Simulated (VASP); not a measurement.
# YAl2Pd5 under strain, part 2 of 5

How does the pressure of YAl2Pd5 answer to a change of volume? The bands are shown for each cell. All runs use PBEsol. Left out of this account: 1 further run (self-consistent run: a reference on another mesh). The start is a computed cell from the Materials Project.

VASP 6.6.1; PBEsol; plane waves and PAW (Y_sv, Al, Pd).

Still holding for the runs below: This run has no spin polarisation. Its electron count is odd, so without a moment it is a metal by construction. Spin-orbit coupling is off here; it would split degenerate levels.

So far, pressure (GPa): step 2 (bands, cell as listed) -3.11.

### 3. Bands, volume times 1.04

The cell is expanded evenly, with fractional positions held.

INCAR reads:

```
SYSTEM = YAl2Pd5
PREC = Accurate
ENCUT = 400
EDIFF = 1E-06
NELM = 100
ISMEAR = -1
SIGMA = 0.05
LREAL = .FALSE.
ALGO = Normal
GGA = PS
NBANDS = 53
LASPH = .TRUE.
LORBIT = 11
LWAVE = .FALSE.
LCHARG = .FALSE.
KPAR = 8
```

POSCAR reads:

```
YAl2Pd5
1.0
    0.0000000000     -4.1649736905      0.0000000000
   -4.1649736905      0.0000000000      0.0000000000
    2.0824868452     -2.0824868452     -7.5430569175
Y Al Pd
1 2 5
Direct
    0.0000000000      0.0000000000      0.0000000000
    0.7466854600      0.2533145400      0.5066290800
    0.2533145400      0.7466854600      0.4933709200
    0.5000000000      0.5000000000      0.0000000000
    0.8551761700      0.6448238300      0.2896476600
    0.3551761700      0.1448238300      0.2896476600
    0.1448238300      0.3551761700      0.7103523400
    0.6448238300      0.8551761700      0.7103523400
```

KPOINTS reads:

```
Automatic mesh
0
Gamma
8 8 8
0 0 0
```

KPOINTS_OPT reads:

```
Line mode
12
Line-mode
Reciprocal
  0.00000000   0.00000000   0.00000000 GAMMA
  0.50000000  -0.50000000   0.50000000 X

  0.50000000  -0.50000000   0.50000000 X
  0.53811007  -0.46188993   0.50000000 Y

  0.53811007  -0.46188993   0.50000000 Y
  0.53811007   0.00000000   0.26905504 S

  0.53811007   0.00000000   0.26905504 S
  0.00000000   0.00000000   0.00000000 GAMMA

  0.00000000   0.00000000   0.00000000 GAMMA
  0.00000000   0.00000000  -0.50000000 Z

  0.00000000   0.00000000  -0.50000000 Z
  0.46188993   0.00000000  -0.26905504 S1

  0.46188993   0.00000000  -0.26905504 S1
  0.50000000   0.00000000   0.00000000 N

  0.50000000   0.00000000   0.00000000 N
  0.50000000  -0.50000000   0.25000000 P

  0.50000000  -0.50000000   0.25000000 P
  0.46188993  -0.46188993  -0.03811007 Y1

  0.46188993  -0.46188993  -0.03811007 Y1
  0.00000000   0.00000000  -0.50000000 Z

  0.50000000  -0.50000000   0.50000000 X
  0.50000000  -0.50000000   0.25000000 P
```

The projector-augmented-wave data sets are Y_sv, Al and Pd (PBE family, release 64).

Command:

```sh
$ mpirun -np 8 vasp_std
```

Log:

```text
[banner, memory and clock lines left out]
running    8 mpi-ranks, on    1 nodes
 distrk:  each k-point on    1 cores,    8 groups
 distr:  one band on    1 cores,    1 groups

 POSCAR found type information on POSCAR Y AlPd
 POSCAR found :  3 types and       8 ions
 [... a notice as in an earlier step ...]

 [... a notice as in an earlier step ...]

 LDA part: xc-table for (Slater+PW92), standard interpolation
 POSCAR, INCAR and KPOINTS ok, starting setup
 FFT: planning ... GRIDC
 FFT: planning ... GRID_SOFT
 FFT: planning ... GRID
 WAVECAR not read
 entering main loop
       N       E                     dE             d eps       ncg     rms          rms(c)
DAV:   1     0.328184487770E+03    0.32818E+03   -0.26819E+04  6254   0.979E+02
DAV:   2    -0.406024158739E+02   -0.36879E+03   -0.34213E+03  6690   0.255E+02
DAV:   3    -0.543556671436E+02   -0.13753E+02   -0.13521E+02  7974   0.471E+01
DAV:   4    -0.546841189598E+02   -0.32845E+00   -0.32686E+00  8781   0.591E+00
DAV:   5    -0.546883194375E+02   -0.42005E-02   -0.41996E-02  7245   0.622E-01    0.371E+01
DAV:   6    -0.527291547679E+02    0.19592E+01   -0.74777E+00  7278   0.159E+01    0.183E+01
DAV:   7    -0.525314478306E+02    0.19771E+00   -0.22519E+00  7085   0.109E+01    0.136E+01
DAV:   8    -0.523102405229E+02    0.22121E+00   -0.11693E+00  7176   0.922E+00    0.297E+00
DAV:   9    -0.522649842734E+02    0.45256E-01   -0.30290E-01  6875   0.491E+00    0.155E+00
DAV:  10    -0.522422813454E+02    0.22703E-01   -0.52835E-02  6853   0.215E+00    0.361E-01
DAV:  11    -0.522422854586E+02   -0.41132E-05   -0.70851E-03  7294   0.368E-01    0.143E-01
DAV:  12    -0.522422001339E+02    0.85325E-04   -0.81446E-04  7077   0.188E-01    0.708E-02
DAV:  13    -0.522421680425E+02    0.32091E-04   -0.14774E-04  6946   0.970E-02    0.282E-02
DAV:  14    -0.522421677251E+02    0.31738E-06   -0.73200E-06  6844   0.148E-02
   1 F= -.52242168E+02 E0= -.52232891E+02  d E =-.185531E-01
 Start KPOINTS_OPT (optional k-point list driver)
k-point batch [1-59\132]
       N       E                     dE             ncg
DAV:   1     0.312420658526E+05   -0.37246E+05     6254
DAV:   2     0.956357838142E+04   -0.21678E+05     6743
DAV:   3     0.876411308287E+04   -0.79947E+03     8106
DAV:   4     0.874668597401E+04   -0.17427E+02     8499
DAV:   5     0.874640456959E+04   -0.28140E+00     7319
DAV:   6     0.874639774857E+04   -0.68210E-02     7987
DAV:   7     0.874639755087E+04   -0.19770E-03     7098
DAV:   8     0.874639754393E+04   -0.69367E-05     5547
DAV:   9     0.874639754355E+04   -0.38581E-06     4368
[...]
k-point batch [119-132\132]
       N       E                     dE             ncg
DAV:   1     0.814659543319E+05   -0.17344E+05     1484
DAV:   2     0.764448573987E+05   -0.50211E+04     1618
DAV:   3     0.762672784423E+05   -0.17758E+03     1919
DAV:   4     0.762632716698E+05   -0.40068E+01     1904
DAV:   5     0.762631981412E+05   -0.73529E-01     1701
DAV:   6     0.762631966319E+05   -0.15094E-02     1888
DAV:   7     0.762631965950E+05   -0.36862E-04     1693
DAV:   8     0.762631965940E+05   -0.10224E-05     1416
DAV:   9     0.762631965939E+05   -0.10626E-06     1071
```

It took 44 s on 8 MPI ranks of Intel Xeon 6975P-C (Granite Rapids), shared host; peak memory 4.1 GiB; 5.7 min of CPU time.

OUTCAR, selected parts (step 3):

```text
  LATTYP: Found a body centered tetragonal cell.
 ALAT       =     4.1649736905
 C/A-ratio  =     3.6221390472

The static configuration has the point symmetry D_4h.

 Found     59 irreducible k-points:

   ENCUT  =  400.0 eV  29.40 Ry    5.42 a.u.   6.79  6.79 13.21*2*pi/ulx,y,z

   NELECT =      67.0000    total number of electrons

 E-fermi :   8.4252

 k-point     1 :       0.0000    0.0000    0.0000
  band No.  band energies     occupation
    ...
     28       6.5737      2.00000
     29       6.6433      2.00000
     30       7.0764      2.00000
     31       7.4164      2.00000
     32       7.4324      2.00000
     33       9.1698      0.00000
     34       9.1698      0.00000
     35      11.0655      0.00000
     36      11.1672      0.00000
     37      11.4274      0.00000
    ...

 k-point     2 :       0.1250    0.0000    0.0000
  band No.  band energies     occupation
    ...
     28       6.5551      2.00000
     29       6.6269      2.00000
     30       7.0106      2.00000
     31       7.1584      2.00000
     32       7.2742      2.00000
     33       8.5767      0.09225
     34       9.3975      0.00000
     35      10.1038      0.00000
     36      11.0406      0.00000
     37      11.2201      0.00000
    ...

  Total       -6.7297520     -6.7297520     -6.7964009      0.0000000      0.0000000     -0.0000000
  in kB      -82.4019965    -82.4019965    -83.2180737      0.0000000      0.0000000     -0.0000000
  external PRESSURE =     -82.6740222 kB  Pullay stress =       0.0000000 kB

  energy-cutoff  :      400.00
  volume of cell :      130.85
      direct lattice vectors                 reciprocal lattice vectors
     0.000000000 -4.164973691  0.000000000     0.000000000 -0.240097555  0.066286123
    -4.164973691  0.000000000  0.000000000    -0.240097555  0.000000000 -0.066286123
     2.082486845 -2.082486845 -7.543056918     0.000000000  0.000000000 -0.132572246

 POSITION                                       TOTAL-FORCE (eV/Angst)
 -----------------------------------------------------------------------------------
      0.00000      0.00000      0.00000        -0.000000      0.000000     -0.000000
     -0.00000     -4.16497     -3.82153        -0.000000      0.000000     -0.012883
     -2.08249     -2.08249     -3.72152         0.000000     -0.000000      0.012883
     -2.08249     -2.08249      0.00000        -0.000000      0.000000     -0.000000
     -2.08249     -4.16497     -2.18483        -0.000000      0.000000     -0.037913
     -0.00000     -2.08249     -2.18483        -0.000000      0.000000     -0.037913
     -0.00000     -2.08249     -5.35823         0.000000     -0.000000      0.037913
     -2.08249     -4.16497     -5.35823         0.000000     -0.000000      0.037913
 -----------------------------------------------------------------------------------
    total drift:                               -0.000000     -0.000000     -0.000000

  FREE ENERGIE OF THE ION-ELECTRON SYSTEM (eV)
  ---------------------------------------------------
  free  energy   TOTEN  =       -52.2421677251 eV

  energy  without entropy=      -52.2236146444  energy(sigma->0) =      -52.23289118

 total charge
# of ion       s       p       d       f       tot
--------------------------------------------------
    1        2.252   6.380   0.945   0.057   9.635
    2        0.385   0.370   0.000   0.000   0.756
    3        0.385   0.370   0.000   0.000   0.756
    4        0.470   0.330   8.536   0.000   9.335
    5        0.487   0.489   8.551   0.000   9.527
    6        0.487   0.489   8.551   0.000   9.527
    7        0.487   0.489   8.551   0.000   9.527
    8        0.487   0.489   8.551   0.000   9.527
--------------------------------------------------
tot          5.441   9.406  43.687   0.057  58.590

[... 3 parts as in an earlier step ...]

[... 7 further parts left out ...]
```

This step gave:

| Quantity | Value |
| --- | --- |
| free energy (TOTEN) | -52.2422 eV |
| energy at zero smearing | -52.2329 eV |
| Fermi energy | 8.425 eV |
| pressure | -8.267 GPa |

Electronic bands along the path, in eV, zero at the Fermi level; # counts the bands kept:

| point | #27 | #28 | #29 | #30 | #31 | #32 | #33 | #34 |
| --- | --- | --- | --- | --- | --- | --- | --- | --- |
| Γ | -1.01 | -0.99 | 0.74 | 0.74 | 2.64 | 2.74 | 3.00 | 3.00 |
| 0.55 of the way | -1.51 | -1.50 | -0.42 | -0.01 | 0.02 | 1.18 | 1.86 | 2.64 |
| X | -1.65 | -1.32 | -0.77 | -0.72 | -0.35 | 0.99 | 1.05 | 1.75 |
| 0.55 of the way | -1.67 | -1.31 | -0.76 | -0.70 | -0.31 | 1.01 | 1.06 | 1.75 |
| Y | -1.70 | -1.31 | -0.74 | -0.67 | -0.23 | 1.05 | 1.06 | 1.75 |
| 0.55 of the way | -1.84 | -1.60 | -0.81 | -0.18 | 1.10 | 1.26 | 1.84 | 2.07 |
| S | -1.85 | -1.48 | -1.02 | -0.11 | 1.76 | 1.78 | 1.79 | 2.75 |
| 0.55 of the way | -1.44 | -1.35 | -0.55 | 0.24 | 1.47 | 2.44 | 2.55 | 2.76 |
| Γ | -1.01 | -0.99 | 0.74 | 0.74 | 2.64 | 2.74 | 3.00 | 3.00 |
| 0.55 of the way | -1.01 | -0.99 | 0.56 | 0.56 | 1.55 | 2.51 | 2.57 | 2.57 |
| Z | -0.99 | -0.35 | 0.40 | 0.40 | 0.45 | 2.33 | 2.33 | 2.43 |
| 0.55 of the way | -1.39 | -1.37 | -0.47 | 0.92 | 1.38 | 1.59 | 1.74 | 2.82 |
| S1 | -1.85 | -1.48 | -1.02 | -0.11 | 1.76 | 1.78 | 1.79 | 2.75 |
| 0.45 of the way | -1.90 | -1.48 | -0.97 | -0.24 | 1.57 | 1.79 | 2.01 | 2.71 |
| N | -1.94 | -1.48 | -0.89 | -0.34 | 1.46 | 1.79 | 2.12 | 2.71 |
| 0.55 of the way | -1.69 | -1.56 | -1.12 | -0.12 | 0.50 | 1.08 | 1.60 | 1.91 |
| P | -1.65 | -1.23 | -1.12 | -0.47 | -0.47 | 1.02 | 1.02 | 1.92 |
| 0.55 of the way | -1.57 | -1.45 | -0.86 | -0.62 | -0.34 | 1.02 | 1.04 | 1.80 |
| Y1 | -1.70 | -1.31 | -0.74 | -0.67 | -0.23 | 1.05 | 1.06 | 1.75 |
| 0.45 of the way | -1.23 | -1.23 | -0.13 | 0.06 | 1.29 | 1.47 | 1.88 | 1.93 |
| Z | -0.99 | -0.35 | 0.40 | 0.40 | 0.45 | 2.33 | 2.33 | 2.43 |
| jump to X | -1.65 | -1.32 | -0.77 | -0.72 | -0.35 | 0.99 | 1.05 | 1.75 |
| 0.45 of the way | -1.54 | -1.46 | -0.86 | -0.63 | -0.37 | 1.00 | 1.04 | 1.79 |
| P | -1.65 | -1.23 | -1.12 | -0.47 | -0.47 | 1.02 | 1.02 | 1.92 |

Of the projections kept (Y, Al, Pd), the largest for each band there; the rest of the weight can lie on other orbitals:

| point | #27 | #28 | #29 | #30 | #31 | #32 | #33 | #34 |
| --- | --- | --- | --- | --- | --- | --- | --- | --- |
| Γ | Pd 1.00 | Pd 1.00 | Pd 0.75 | Pd 0.75 | Y 0.52 | Y 0.63 | Pd 0.80 | Pd 0.80 |
| X | Pd 1.00 | Pd 1.00 | Pd 0.71 | Pd 0.83 | Pd 0.95 | Pd 0.80 | Pd 0.72 | Pd 0.70 |
| Y | Pd 0.99 | Pd 1.00 | Pd 0.73 | Pd 0.85 | Pd 0.92 | Pd 0.78 | Pd 0.72 | Pd 0.70 |
| S | Pd 0.96 | Pd 0.99 | Pd 0.85 | Pd 0.77 | Pd 0.68 | Pd 0.70 | Y 0.59 | Y 0.54 |
| Γ | Pd 1.00 | Pd 1.00 | Pd 0.75 | Pd 0.75 | Y 0.52 | Y 0.63 | Pd 0.80 | Pd 0.80 |
| Z | Pd 1.00 | Pd 0.72 | Pd 0.74 | Pd 0.74 | Pd 0.82 | Y 0.51 | Y 0.51 | Y 0.51 |

 The pressure is -8.27 GPa.

For the pressure, step 2 gave -3.11 GPa; this run, with cell volume +4.0 %, gives -8.27 GPa.

[end of part 2 of 5]

[Lines on the potential files, build, host, timing and source positions are cut from VASP's logs without a mark.]

[Logs are printed without paths, hosts, clocks, repeated set-up lines and the standing remarks that a program may print on its own settings, such as how far it seeks lower states.]

[Hosts, paths, dates, database ids (printed as entryN), source tags and the programs' standing remarks are cut or masked in the printed files.]

[A measured line is paired with the nearest computed mode of its activity, which favours agreement.]

[In band tables of VASP the shares of atoms and orbitals are scaled to a sum of 1 inside the atoms' spheres.]
